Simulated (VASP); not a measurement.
Given:

```
CELL_PARAMETERS angstrom
      0.00000     2.15853     2.15853
      2.15853     0.00000     2.15853
      2.15853     2.15853     0.00000
ATOMIC_POSITIONS crystal
  Be 0.25000 0.25000 0.25000
  Be 0.75000 0.75000 0.75000
  C  0.00000 0.00000 0.00000
```

The numbers are results of PBEsol GGA, VASP's PBE PAW potentials (set 64) (plane waves; VASP 6.6.1), not measurements. Run with 600 eV cut-off, 12×12×12 Γ-centred mesh, Gaussian smearing of 0.050 eV, potentials Be C.

Each row applies one change to this cell, which was relaxed at other settings and keeps the small stress of the first row; at a fixed cut-off the stress holds a Pulay part, so it need not integrate to ΔE exactly. Stress is in GPa, positive when the cell is compressed; gaps are those on the k-mesh, and 0.00 means metallic.

```json
[
 {"change": "none", "ΔE (meV/atom)": "0.0", "σxx": "-0.34", "σyy": "-0.34", "σzz": "-0.34", "largest shear component, with its sign (GPa)": "0.00", "gap (eV)": "1.06"},
 {"change": "shear strain γ_xy = +0.5 % with the ions relaxed", "ΔE (meV/atom)": "0.1", "σxx": "-0.33", "σyy": "-0.33", "σzz": "-0.33", "largest shear component, with its sign (GPa)": "-1.05", "gap (eV)": "1.05"},
 {"change": "shear strain γ_xy = -0.5 % with the ions relaxed", "ΔE (meV/atom)": "0.1", "σxx": "-0.33", "σyy": "-0.33", "σzz": "-0.33", "largest shear component, with its sign (GPa)": "1.05", "gap (eV)": "1.05"},
 {"change": "shear strain γ_xy = +1.0 % with the ions relaxed", "ΔE (meV/atom)": "0.4", "σxx": "-0.31", "σyy": "-0.31", "σzz": "-0.32", "largest shear component, with its sign (GPa)": "-2.11", "gap (eV)": "1.04"},
 {"change": "shear strain γ_xy = -1.0 % with the ions relaxed", "ΔE (meV/atom)": "0.4", "σxx": "-0.31", "σyy": "-0.31", "σzz": "-0.32", "largest shear component, with its sign (GPa)": "2.11", "gap (eV)": "1.04"},
 {"change": "shear strain γ_xy = +1.5 % with the ions relaxed", "ΔE (meV/atom)": "1.0", "σxx": "-0.27", "σyy": "-0.27", "σzz": "-0.31", "largest shear component, with its sign (GPa)": "-3.17", "gap (eV)": "1.02"},
 {"change": "shear strain γ_xy = -1.5 % with the ions relaxed", "ΔE (meV/atom)": "1.0", "σxx": "-0.27", "σyy": "-0.27", "σzz": "-0.31", "largest shear component, with its sign (GPa)": "3.17", "gap (eV)": "1.02"},
 {"change": "shear strain γ_xy = +2.0 % with the ions relaxed", "ΔE (meV/atom)": "1.8", "σxx": "-0.21", "σyy": "-0.21", "σzz": "-0.28", "largest shear component, with its sign (GPa)": "-4.21", "gap (eV)": "1.01"},
 {"change": "shear strain γ_xy = -2.0 % with the ions relaxed", "ΔE (meV/atom)": "1.8", "σxx": "-0.21", "σyy": "-0.21", "σzz": "-0.28", "largest shear component, with its sign (GPa)": "4.21", "gap (eV)": "1.01"},
 {"change": "shear strain γ_xy = +2.5 % with the ions relaxed", "ΔE (meV/atom)": "[?]", "σxx": "[?]", "σyy": "[?]", "σzz": "[?]", "largest shear component, with its sign (GPa)": "[?]", "gap (eV)": "[?]"},
 {"change": "shear strain γ_xy = +3.0 % with the ions relaxed", "ΔE (meV/atom)": "4.0", "σxx": "-0.04", "σyy": "-0.04", "σzz": "-0.21", "largest shear component, with its sign (GPa)": "-6.32", "gap (eV)": "0.97"},
 {"change": "shear strain γ_xy = -3.0 % with the ions relaxed", "ΔE (meV/atom)": "4.0", "σxx": "-0.04", "σyy": "-0.04", "σzz": "-0.21", "largest shear component, with its sign (GPa)": "6.32", "gap (eV)": "0.97"}
]
```

Question: Fill in the missing entries.

Answer: 
- shear strain γ_xy = +2.5 % with the ions relaxed, ΔE (meV/atom): 2.8
- shear strain γ_xy = +2.5 % with the ions relaxed, σxx: -0.13
- shear strain γ_xy = +2.5 % with the ions relaxed, σyy: -0.13
- shear strain γ_xy = +2.5 % with the ions relaxed, σzz: -0.25
- shear strain γ_xy = +2.5 % with the ions relaxed, largest shear component, with its sign (GPa): -5.27
- shear strain γ_xy = +2.5 % with the ions relaxed, gap (eV): 0.99

Failed runs are left out, and for metals the shear rows, which the mesh's noise covers.

The compound is Be2C in the antifluorite structure.
